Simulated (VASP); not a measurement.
A convergence study with VASP on Eu (space group Im-3m): a few settings are varied, all else stays as given below, so the limit is that of these other settings.

```yaml
crystal:
  lattice:
    - [-2.27855, 2.27855, 2.27855]
    - [2.27855, -2.27855, 2.27855]
    - [2.27855, 2.27855, -2.27855]
  atoms:
    - { symbol: Eu, position: [0.00000, 0.00000, 0.00000], spin: 7.0 }
```

Computed with PBE GGA, VASP's PBE PAW potentials (set 64) (plane waves; VASP). The last row used: 300 eV cut-off, 10×10×10 Γ-centred mesh, Gaussian smearing of 0.10 eV, potentials Eu.

```json
[
 {"setting": "EDIFF = 1E-01", "E (eV/atom)": "(withheld)", "pressure (GPa)": "(withheld)", "moment (μB)": "(withheld)", "irreducible k-points": "47"},
 {"setting": "EDIFF = 1E-02", "E (eV/atom)": "-11.3417", "pressure (GPa)": "-7.21", "moment (μB)": "7.401", "irreducible k-points": "47"},
 {"setting": "EDIFF = 1E-03", "E (eV/atom)": "-11.3418", "pressure (GPa)": "-7.36", "moment (μB)": "7.402", "irreducible k-points": "47"},
 {"setting": "EDIFF = 1E-04", "E (eV/atom)": "-11.3416", "pressure (GPa)": "(withheld)", "moment (μB)": "(withheld)", "irreducible k-points": "47"},
 {"setting": "EDIFF = 1E-05", "E (eV/atom)": "-11.3416", "pressure (GPa)": "-3.32", "moment (μB)": "7.393", "irreducible k-points": "47"},
 {"setting": "EDIFF = 1E-06", "E (eV/atom)": "-11.3416", "pressure (GPa)": "-3.41", "moment (μB)": "7.392", "irreducible k-points": "47"},
 {"setting": "EDIFF = 1E-07", "E (eV/atom)": "-11.3416", "pressure (GPa)": "-3.43", "moment (μB)": "7.391", "irreducible k-points": "47"},
 {"setting": "EDIFF = 1E-08", "E (eV/atom)": "-11.3416", "pressure (GPa)": "-3.44", "moment (μB)": "7.391", "irreducible k-points": "47"},
 {"setting": "EDIFF = 1E-10", "E (eV/atom)": "-11.3416", "pressure (GPa)": "-3.44", "moment (μB)": "7.391", "irreducible k-points": "47"}
]
```

### Question
Some entries are withheld; supply them.

### Answer

- EDIFF = 1E-04, pressure (GPa): -3.35
- EDIFF = 1E-04, moment (μB): 7.394
- EDIFF = 1E-01, E (eV/atom): -11.3676
- EDIFF = 1E-01, pressure (GPa): -7.16
- EDIFF = 1E-01, moment (μB): 7.423

Left out are rungs that failed or repeat a setting and relaxations that didn't move; long series are thinned to 24 rows.

The structure is a typed Eu crystal (space group no. 229). The cell was not relaxed at this level. The spin order is the one that the start imposed; others were not tried in this run.
